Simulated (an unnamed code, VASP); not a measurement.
**Te2Pt (2H PtTe2 monolayer) in two plane-wave programs**

One calculation is typed for both programs; each brings its own data sets. How far apart do they land? Of the first pair: The structure shown is the start of the unnamed-code relaxation below; VASP solves that cell, so the two are compared at the walk's first step.

Calculated with the unnamed code; plane waves, with VASP 6.6.1 beside it; PBE.

### Step 1. Starting point

The cell holds 3 atoms: 1 Pt and 2 Te. Cell: a = 3.869 Å, b = 3.869 Å, c = 16.550 Å, α = 90.0°, β = 90.0°, γ = 120.0°. As first built, before any earlier steps moved the atoms or strained the cell (in the runner's words): own sheet built from covalent radii; start for a relaxation. Vacuum lies along c.

### Step 2. The unnamed code: relaxation, PBE

The unnamed code runs on its PAW soft_1 files.

The two programs are compared at the cell with which this relaxation starts, whose forces are those of its first step.

Input file input.yaml:

```yaml
crystal:
  lattice:
    - [3.8685382672, 0.0, 0.0]
    - [-1.9342691336, 3.3502524149, 0.0]
    - [0.0, 0.0, 16.55]
  atoms:
    - { symbol: Pt, position: [0.0, 0.0, 0.5] }
    - { symbol: Te, position: [0.3333333333, 0.6666666667, 0.595069329] }
    - { symbol: Te, position: [0.3333333333, 0.6666666667, 0.404930671] }
kpoints:
  mp_grid: { grid: [7, 7, 1] }
scf:
  occupations: { method: fermi_dirac, width: 0.05 }
  max_iter: 100
  lower_state_search: "off"
hamiltonian:
  xc: pbe
  pseudopotentials: { kind: paw, paw: { folder: soft_1 } }
relax:
  adjacent_minimum: "off"
  f_tol: 0.01
  max_steps: 60
  cell: { fix: [c, alpha, beta] }
```

Launch:

```console
$ dft run input.yaml --threads 4 --pin off --max-ram 10240MiB --backend cpu --events-out ev --progress --plain --runs-dir out
```

Numbers of over 12 decimals in the logs are rounded to 6 here.

Log:

```text
Engine: dft, aarch64-unknown-linux-gnu
Pseudopotentials: kind: paw
Pseudopotential: Pt, paw, valence charge 18, recommended cutoff 420 eV (normal), soft_1/Pt.paw
Pseudopotential: Te, paw, valence charge 16, recommended cutoff 420 eV (normal), soft_1/Te.paw
Functional definition: PBE
  parameter kappa = 0.804
  parameter beta = 0.066725
  exchange = pbe_x(kappa = kappa, mu = beta*pi^2/3)
  correlation = pbe_c(beta = beta)
Crystal: 3 atoms, lattice volume = 214.498 Å³
Basis set: ecut = 420 eV, 4243 PW (Γ), exchange–correlation on 54×54×240 points (8 copies of the dense FFT grid, shifted against one another)
Bands: 30, of which v1, the nominal top of the filled ones, is band 25 counted from 1 (24 counted from 0)
Symmetry: 12 space group operations
Space group: P-6m2 (ITA 187), of the structure as read, at distance tolerance 6.0e-5 Å
k-points: 8 of 49 (time reversal used)
Non-local potential: Pt, projectors of the file, l = 0: 3, l = 1: 2, l = 2: 2, l = 3: 1
Non-local potential: Te, projectors of the file, l = 0: 2, l = 1: 2, l = 2: 2, l = 3: 1
PAW form: soft (Blöchl's): semilocal exchange-correlation on the pseudo side does not see the compensation charge
PAW one-centre angular grid: Pt, 590 points (default); XC on 64 Gauss nodes
PAW one-centre angular grid: Te, 590 points (default); XC on 64 Gauss nodes
Initial density: superposition of atomic densities (neutral atoms: chi_scale 0, normalization atom)
Initial wavefunctions: pseudopotential atomic-orbital guess
Functional: x = pbe(κ = 0.804, μ = 0.219515), c = pbe(β = 0.066725)
iter 1 solved again at ethr=2.62e-3 eV; its pass at ethr=3.10e-3 eV (dr2=1.31e0 eV) is discarded
SCF iter   1: F=—  HF=-26485.316942 eV  |F-HF|=—  |Δ(HF+E_count)|=         —  Δρ=2.72e-2  dr2=1.31e0  ethr=2.62e-3  ⟨swp⟩=1.0  Hψ=1556  notcnv=0
preconditioner: auto → LDOS  [insulator: Δε(μ)=0.263 eV  Ē_g=8.029 eV  σ=0.050 eV  W_gap=0.77  n_scr=40 (ndim 8)  ℏωp=11.9 eV  f_vac=0.589  D(μ)=1.65/eV (n_scr^D=6)  ε∞_Penn≈3.2  β→1.0]
SCF iter   2: F=—  HF=-26485.160302 eV  |F-HF|=—  |Δ(HF+E_count)|=   1.57e-1  Δρ=1.25e-2  dr2=4.41e-1  ethr=2.61e-3  ⟨swp⟩=3.5  Hψ=508  notcnv=0
SCF iter   3: F=—  HF=-26485.029976 eV  |F-HF|=—  |Δ(HF+E_count)|=   1.30e-1  Δρ=3.85e-3  dr2=4.06e-2  ethr=8.81e-4  ⟨swp⟩=3.1  Hψ=565  notcnv=0
SCF iter   4: F=—  HF=-26485.019367 eV  |F-HF|=—  |Δ(HF+E_count)|=   1.06e-2  Δρ=7.57e-4  dr2=1.47e-3  ethr=8.12e-5  ⟨swp⟩=2.9  Hψ=456  notcnv=0
SCF iter   5: F=—  HF=-26485.019331 eV  |F-HF|=—  |Δ(HF+E_count)|=   3.62e-5  Δρ=1.80e-4  dr2=9.18e-5  ethr=2.94e-6  ⟨swp⟩=2.0  Hψ=347  notcnv=0
SCF iter   6: F=—  HF=-26485.019419 eV  |F-HF|=—  |Δ(HF+E_count)|=   8.82e-5  Δρ=3.01e-5  dr2=2.94e-6  ethr=1.84e-7  ⟨swp⟩=2.0  Hψ=352  notcnv=0
SCF iter   7: F=—  HF=-26485.019422 eV  |F-HF|=—  |Δ(HF+E_count)|=   2.31e-6  Δρ=7.44e-6  dr2=1.47e-7  ethr=5.88e-9  ⟨swp⟩=2.0  Hψ=407  notcnv=0
SCF iter   8: F=-26485.019422 eV  HF=-26485.019422 eV  |F-HF|=9.18e-9  |Δ(HF+E_count)|=   2.33e-7  Δρ=1.97e-6  dr2=8.90e-9  ethr=2.00e-10  ⟨swp⟩=5.0  Hψ=928  notcnv=0
SCF 1 converged in 8 iterations: F = -26485.019422 eV  dr2 = 8.90e-9
  greatest PAW one-centre occupation: 1.000 electrons in one spin orbital (limit 2), on the Pt atom at site 0 (counted from 0), in its partial waves of l = 0
relax step   1: F+E_penalty+E_count = -26485.01942175 eV  Δ(F+E_penalty+E_count) = +0.000e0 eV  max|allowed force component| = 1.083e-1 eV/Å  Δτ_max = 0.0000 Å  P = +0.004 GPa  Ω = 214.498 Å³  fix = [c, alpha, beta]  reactions: c -0.256 GPa  (8 SCF iters, dr2 threshold 1.00e-7 eV, accepted)
[...]
relax step   2: F+E_penalty+E_count = -26485.01958270 eV  Δ(F+E_penalty+E_count) = -1.610e-4 eV  max|allowed force component| = 2.234e-1 eV/Å  Δτ_max = 0.0443 Å  P = +0.391 GPa  Ω = 217.871 Å³  energy of the carried Pulay correction = -3.288e-4 eV  fix = [c, alpha, beta]  reactions: c +0.501 GPa  (6 SCF iters, dr2 threshold 3.00e-7 eV, accepted)
[...]
relax step   3: F+E_penalty+E_count = -26485.02364023 eV  Δ(F+E_penalty+E_count) = -4.058e-3 eV  max|allowed force component| = 7.959e-3 eV/Å  Δτ_max = 0.0200 Å  P = +0.056 GPa  Ω = 217.442 Å³  energy of the carried Pulay correction = -2.872e-4 eV  fix = [c, alpha, beta]  reactions: c +0.017 GPa  (5 SCF iters, dr2 threshold 3.00e-7 eV, accepted)
[...]
relax step   4: F+E_penalty+E_count = -26485.02373528 eV  Δ(F+E_penalty+E_count) = -9.505e-5 eV  max|allowed force component| = 9.455e-4 eV/Å  Δτ_max = 0.0019 Å  P = +0.013 GPa  Ω = 218.006 Å³  energy of the carried Pulay correction = -3.419e-4 eV  fix = [c, alpha, beta]  reactions: c +0.001 GPa  (5 SCF iters, dr2 threshold 1.42e-8 eV, accepted)
[...]
relax step   5: F+E_penalty+E_count = -26485.02406626 eV  Δ(F+E_penalty+E_count) = -3.310e-4 eV  max|allowed force component| = 7.939e-4 eV/Å  Δτ_max = 0.0000 Å  P = +0.012 GPa  Ω = 218.006 Å³  fix = [c, alpha, beta]  reactions: c +0.002 GPa  stress off target by 1.71e-2 GPa on what of the cell is left free  SCF on the basis re-selected at this cell (its energy is not comparable with the rows above)  (7 SCF iters)
basis re-selected at this cell: Δ(F+E_penalty+E_count) = -3.310e-4 eV, ΔP = -0.001 GPa vs the last step (what re-selecting the basis moved, of the pressure what is left beyond the Pulay correction that the steps carried, after the strain that the cell walked since its last selection, with what the two solves' SCF thresholds leave and, on support functions, any second-order correction that the steps lacked; it is no m [...]
SCF converged after 7 iterations
Free energy (F): -26485.024066 eV
Harris-Foulkes:  -26485.024066 eV  (|F-HF|=2.58e-10)
Internal energy: -26485.007296 eV  (E = F + TS)
E sigma→0 (E₀):  -26485.015681 eV
Entropy (-TS):   -0.016771 eV (-5.590 meV/atom)
Fermi energy:    1.950138 eV
--- Per-component energies (eV) ---
  E_band       = -1284.217962
  E_kinetic    = 940.808510
  E_local      = -29748.193955  (includes V_loc(G=0)·N_el)
  E_nonlocal   = 333.858003
  E_hartree    = 14384.938715
  E_xc         = -476.631915
  E_vxc        = -474.237914  (∫ρ·V_xc dr)
  E_paw        = -18824.631475  (= ΣΔE_a)
  E_vpaw       = -1106.330752  (= ΣTr[D̂ρ^β])
  E_aug_tail   = 0.001257  (compensation charges beyond the density's cutoff)
  E_ewald      = 6904.843562
  E_smearing   = -0.016771  (= −TS)
  E_closure    = -0.000000  (closes the sum)
  Σ components = -26485.024066   (vs F -26485.024066, Δ=0.00e0)
--- Forces (eV/Å), atoms counted from 1 ---
  atom   1  Pt     0.00000000     0.00000000     0.00000000
  atom   2  Te     0.00000000     0.00000000     0.00079392
  atom   3  Te     0.00000000    -0.00000000    -0.00079392
  max |Σ_I F_I| component: 1.39e-16 eV/Å
--- Stress (GPa, compression-positive) ---
        0.017063       0.000000       0.000000
        0.000000       0.017063       0.000000
        0.000000       0.000000       0.001903
  P = ⅓ Tr σ = 0.0120 GPa (0.120 kbar)
--- Relaxed structure (4 steps of the walk, 4 accepted, 1 SCFs on fresh bases) ---
  F+E_penalty+E_count = -26485.02406626 eV   max|allowed force component| = 7.939e-4 eV/Å   (the final SCF, on the basis selected at the relaxed cell)
  cell:  # Å, volume = 218.0063 Å³
    - [3.900051, 0.0, 0.0]
    - [-1.950025, 3.377543, 0.0]
    - [0.0, 0.0, 16.55]
  atoms:
    - { symbol: Pt, position: [0, -2.8783559898885975e-17, 0.5] }
    - { symbol: Te, position: [0.333333, 0.666667, 0.593486] }
    - { symbol: Te, position: [0.333333, 0.666667, 0.406514] }
```

Elapsed: 5.7 s, on 4 threads of Arm Neoverse V1, shared host; peak memory 0.49 GiB.

### Step 3. VASP: single point, PBE, start cell, pair 1

The same cell, functional, mesh and smearing now go to VASP, with its own data sets.

Lines of VASP's logs that name or quote its potential files are left out.

Input file INCAR:

```
SYSTEM = Te2Pt
PREC = Accurate
ENCUT = 400
EDIFF = 1E-06
NELM = 120
ISMEAR = -1
SIGMA = 0.05
LREAL = .FALSE.
ALGO = Normal
GGA = PE
NBANDS = 17
LASPH = .TRUE.
LORBIT = 11
LWAVE = .FALSE.
LCHARG = .FALSE.
ISIF = 2
GGA_COMPAT = .FALSE.
```

Input file POSCAR:

```
Te2Pt
1.0
    3.8685380000      0.0000000000      0.0000000000
   -1.9342690000      3.3502520000      0.0000000000
    0.0000000000      0.0000000000     16.5500000000
Pt Te
1 2
Direct
    0.0000000000      0.0000000000      0.5000000000
    0.3333334328      0.6666668657      0.5950693051
    0.3333334328      0.6666668657      0.4049306949
```

Input file KPOINTS:

```
Automatic mesh
0
Gamma
7 7 1
0 0 0
```

Potentials, in the order of the species: Pt and Te (PBE family, release 64).

Launch:

```console
$ mpirun -np 1 vasp_std
```

Log:

```text
[banner, memory and clock lines left out]
running    1 mpi-ranks, on    1 nodes
 distrk:  each k-point on    1 cores,    1 groups
 distr:  one band on    1 cores,    1 groups

 POSCAR found type information on POSCAR PtTe
 POSCAR found :  2 types and       3 ions
 LDA part: xc-table for (Slater+PW92), standard interpolation
 POSCAR, INCAR and KPOINTS ok, starting setup
 FFT: planning ... GRIDC
 FFT: planning ... GRID_SOFT
 FFT: planning ... GRID
 WAVECAR not read
 entering main loop
       N       E                     dE             d eps       ncg     rms          rms(c)
DAV:   1     0.126490925943E+03    0.12649E+03   -0.67028E+03   272   0.791E+02
DAV:   2    -0.257416177694E+01   -0.12907E+03   -0.12483E+03   355   0.160E+02
DAV:   3    -0.127100540406E+02   -0.10136E+02   -0.99761E+01   341   0.510E+01
DAV:   4    -0.129409680465E+02   -0.23091E+00   -0.23080E+00   424   0.815E+00
DAV:   5    -0.129433903006E+02   -0.24223E-02   -0.24222E-02   414   0.837E-01    0.130E+01
DAV:   6    -0.127153371689E+02    0.22805E+00   -0.14040E+00   287   0.924E+00    0.795E+00
DAV:   7    -0.127294966620E+02   -0.14159E-01   -0.11258E+00   311   0.901E+00    0.264E+00
DAV:   8    -0.126024130641E+02    0.12708E+00   -0.44557E-01   288   0.553E+00    0.473E-01
DAV:   9    -0.126048408030E+02   -0.24277E-02   -0.33432E-02   358   0.108E+00    0.300E-01
DAV:  10    -0.126042709359E+02    0.56987E-03   -0.24568E-03   315   0.389E-01    0.125E-01
DAV:  11    -0.126042574204E+02    0.13515E-04   -0.93445E-05   380   0.652E-02    0.651E-02
DAV:  12    -0.126041948318E+02    0.62589E-04   -0.16338E-04   331   0.922E-02    0.101E-02
DAV:  13    -0.126041916552E+02    0.31766E-05   -0.15987E-05   321   0.203E-02    0.862E-03
DAV:  14    -0.126041981368E+02   -0.64816E-05   -0.15830E-05   297   0.147E-02    0.738E-03
DAV:  15    -0.126042055170E+02   -0.73802E-05   -0.19862E-06   245   0.692E-03    0.398E-03
DAV:  16    -0.126042282306E+02   -0.22714E-04   -0.24350E-06   241   0.835E-03    0.369E-03
DAV:  17    -0.126042412198E+02   -0.12989E-04   -0.41690E-07   234   0.245E-03    0.258E-03
DAV:  18    -0.126042562919E+02   -0.15072E-04   -0.43522E-07   224   0.226E-03    0.166E-03
DAV:  19    -0.126042587342E+02   -0.24423E-05   -0.89072E-08   276   0.172E-03    0.101E-03
DAV:  20    -0.126042600575E+02   -0.13233E-05   -0.80384E-08   240   0.138E-03    0.499E-04
DAV:  21    -0.126042601400E+02   -0.82509E-07   -0.70974E-09   270   0.496E-04
   1 F= -.12604260E+02 E0= -.12595755E+02  d E =-.170110E-01
```

OUTCAR, selected parts (step 3):

```text
ion  position               nearest neighbor table
   1  0.000  0.000  0.500-   2 2.73   3 2.73   2 2.73   3 2.73   2 2.73   3 2.73
   2  0.333  0.667  0.595-   1 2.73   1 2.73   1 2.73   3 3.15
   3  0.333  0.667  0.405-   1 2.73   1 2.73   1 2.73   2 3.15

  LATTYP: Found a hexagonal cell.
 ALAT       =     3.8685380000
 C/A-ratio  =     4.2781019600

 Subroutine GETGRP returns: Found 12 space group operations
 (whereof 12 operations were pure point group operations)

The static configuration has the point symmetry D_3h.

 Found      8 irreducible k-points:

   k-points           NKPTS =      8   k-points in BZ     NKDIM =      8   number of bands    NBANDS=     17

   dimension x,y,z NGX =    28 NGY =   28 NGZ =  108
   dimension x,y,z NGXF=    56 NGYF=   56 NGZF=  216

   ENCUT  =  400.0 eV  29.40 Ry    5.42 a.u.   6.31  6.31 26.99*2*pi/ulx,y,z

   NELECT =      22.0000    total number of electrons

 k-points in reciprocal lattice and weights: Automatic mesh
   0.00000000  0.00000000  0.00000000       0.020
   0.14285714  0.00000000  0.00000000       0.122
   0.28571429  0.00000000  0.00000000       0.122
   0.42857143  0.00000000  0.00000000       0.122
   0.14285714  0.14285714  0.00000000       0.122
   0.28571429  0.14285714  0.00000000       0.245
   0.42857143  0.14285714  0.00000000       0.122
   0.28571429  0.28571429  0.00000000       0.122

 average (electrostatic) potential at core
       1 -74.1886       2 -95.0950       3 -95.0950

 E-fermi :   0.2586

 k-point     1 :       0.0000    0.0000    0.0000
  band No.  band energies     occupation
    ...
      5      -4.2788      2.00000
      6      -3.8181      2.00000
      7      -3.8181      2.00000
      8      -2.4604      2.00000
      9      -1.1109      2.00000
     10       1.2149      0.00000
     11       1.2149      0.00000
     12       1.2291      0.00000
     13       1.2291      0.00000
     14       2.9265      0.00000
    ...

 k-point     2 :       0.1429    0.0000    0.0000
  band No.  band energies     occupation
    ...
      6      -3.9707      2.00000
      7      -3.9530      2.00000
      8      -2.6220      2.00000
      9      -0.9143      2.00000
     10       0.1326      1.85110
     11       0.4071      0.09758
     12       0.6945      0.00033
     13       1.3113      0.00000
     14       3.6925      0.00000
     15       4.2740      0.00000
    ...

 k-point     3 :       0.2857    0.0000    0.0000
  band No.  band energies     occupation
    ...
      7      -3.6942      2.00000
      8      -3.0351      2.00000
      9      -1.5735      2.00000
     10      -1.0075      2.00000
     11      -0.3102      1.99998
     12       0.5037      0.01475
     13       1.4606      0.00000
     14       3.4451      0.00000
     15       4.5706      0.00000
     16       5.2314      0.00000
    ...

  Total        0.1001363      0.1001363     -0.4227085      0.0000000      0.0000000      0.0000000
  in kB        0.7479627      0.7479626     -3.1573973      0.0000000      0.0000000      0.0000000
  external PRESSURE =      -0.5538240 kB  Pullay stress =       0.0000000 kB

  energy-cutoff  :      400.00
  volume of cell :      214.50
      direct lattice vectors                 reciprocal lattice vectors
     3.868538000  0.000000000  0.000000000     0.258495587  0.149242505  0.000000000
    -1.934269000  3.350252000  0.000000000     0.000000000  0.298485009  0.000000000
     0.000000000  0.000000000 16.550000000     0.000000000  0.000000000  0.060422961

 POSITION                                       TOTAL-FORCE (eV/Angst)
 -----------------------------------------------------------------------------------
      0.00000      0.00000      8.27500        -0.000000      0.000000      0.000000
     -0.00000      2.23350      9.84840         0.000000     -0.000000     -0.127569
     -0.00000      2.23350      6.70160         0.000000     -0.000000      0.127569
 -----------------------------------------------------------------------------------
    total drift:                                0.000000     -0.000373     -0.000000

  FREE ENERGIE OF THE ION-ELECTRON SYSTEM (eV)
  ---------------------------------------------------
  free  energy   TOTEN  =       -12.6042601400 eV

  energy  without entropy=      -12.5872491406  energy(sigma->0) =      -12.59575464

 total charge
# of ion       s       p       d       tot
------------------------------------------
    1        0.636   0.565   8.123   9.324
    2        1.400   1.831   0.058   3.289
    3        1.400   1.831   0.058   3.289
--------------------------------------------------
tot          3.436   4.227   8.240  15.902

[... 3 further parts left out ...]
```

### Step 4. Comparison

Known differences besides the potentials themselves: the data sets hold 50 valence electrons in the unnamed code (on its PAW soft_1 files) and 22 in VASP; the cutoff is 420 eV in the unnamed code and 400 eV in VASP. Total energies have different zeros and are not compared.

Forces (eV/Å; atoms numbered as in POSCAR):

```tsv
atom	unnamed code x, y, z	VASP x, y, z
Pt1	0.000, 0.000, 0.000	0.000, 0.000, 0.000
Te2	0.000, 0.000, -0.108	0.000, 0.000, -0.128
Te3	0.000, 0.000, 0.108	0.000, 0.000, 0.128
```

The forces differ by 9.1 meV/Å r.m.s., which is 15.1 % of the r.m.s. force of 0.060 eV/Å (both taken over all components). Where the cell holds vacuum, a pressure given here is an average over it and none of the material.

### Step 5. The unnamed code: relaxation, PBE

This run makes the geometry at which the two programs are then compared.

The structure compared here is the end of the unnamed-code relaxation.

This is the run of step 2 again, met here at its other cell.

### Step 6. VASP: single point, PBE, cell relaxed in part, pair 2

The same cell, functional, mesh and smearing now go to VASP, with its own data sets.

Edit INCAR of step 3 so:

```diff
@@ -2,3 +2,3 @@
 PREC = Accurate
-ENCUT = 400
+ENCUT = 500
 EDIFF = 1E-06
```

Input file POSCAR:

```
Te2Pt
1.0
    3.9000506470      0.0000000000      0.0000000000
   -1.9500253235      3.3775429363      0.0000000000
    0.0000000000      0.0000000000     16.5500000000
Pt Te
1 2
Direct
    0.0000000000      0.0000000000      0.5000000000
    0.3333333333      0.6666666667      0.5934856599
    0.3333333333      0.6666666667      0.4065143401
```

KPOINTS is that of step 3.

Launch:

```console
$ mpirun -np 1 vasp_std
```

Log:

```text
[... set-up lines as in an earlier step ...]
 entering main loop
       N       E                     dE             d eps       ncg     rms          rms(c)
DAV:   1     0.134304483542E+03    0.13430E+03   -0.74341E+03   272   0.929E+02
DAV:   2    -0.313437074939E+01   -0.13744E+03   -0.13166E+03   418   0.164E+02
DAV:   3    -0.127358307127E+02   -0.96015E+01   -0.95420E+01   316   0.508E+01
DAV:   4    -0.129392747093E+02   -0.20344E+00   -0.20331E+00   398   0.793E+00
[...]
DAV:  18    -0.126091072328E+02   -0.13968E-04   -0.45083E-07   232   0.200E-03    0.100E-03
DAV:  19    -0.126091092816E+02   -0.20488E-05   -0.12379E-07   268   0.213E-03    0.445E-04
DAV:  20    -0.126091097519E+02   -0.47026E-06   -0.27087E-08   259   0.597E-04
   1 F= -.12609110E+02 E0= -.12600801E+02  d E =-.166171E-01
```

OUTCAR, selected parts (step 6):

```text
  Total       -0.0508836     -0.0508836     -0.0726511      0.0000000      0.0000000     -0.0000000
  in kB       -0.3739549     -0.3739549     -0.5339291      0.0000000      0.0000000     -0.0000000
  external PRESSURE =      -0.4272796 kB  Pullay stress =       0.0000000 kB

 POSITION                                       TOTAL-FORCE (eV/Angst)
 -----------------------------------------------------------------------------------
      0.00000      0.00000      8.27500         0.000000      0.000000      0.000000
     -0.00000      2.25170      9.82219        -0.000000      0.000000     -0.018413
     -0.00000      2.25170      6.72781        -0.000000      0.000000      0.018413
 -----------------------------------------------------------------------------------
    total drift:                                0.000000     -0.000000     -0.000000

  FREE ENERGIE OF THE ION-ELECTRON SYSTEM (eV)
  ---------------------------------------------------
  free  energy   TOTEN  =       -12.6091097519 eV

  energy  without entropy=      -12.5924926754  energy(sigma->0) =      -12.60080121

[... 1 part as in an earlier step ...]

[... 2 further parts left out ...]
[key lines of the parts left out:]
E-fermi :   0.2303
```

### Step 7. Comparison

What differs besides the data sets and the points named for the pairs above, as far as they apply: the data sets hold 50 valence electrons in the unnamed code (on its PAW soft_1 files) and 22 in VASP; the cutoff is 420 eV in the unnamed code and 500 eV in VASP; the unnamed code's pressure holds a Pulay correction, VASP's none. Total energies have different zeros and are not compared.

Both answers:

```tsv
quantity	unnamed code	VASP	difference
pressure (GPa)	0.01	-0.04	+0.05
```

The largest component of a force difference here is 19 meV/Å. Where the cell holds vacuum, a pressure given here is an average over it and none of the material.

(Part 1 of 2 ends here.)

[Lines on the potential files, build, host, timing and source positions are cut from VASP's logs without a mark.]

[Logs are printed without paths, hosts, clocks, repeated set-up lines and the standing remarks that a program may print on its own settings, such as how far it seeks lower states.]

[Hosts, paths, dates, database ids (printed as entryN), source tags and the programs' standing remarks are cut or masked in the printed files.]

[VASP runs that did not converge can be left out without a line of their own.]
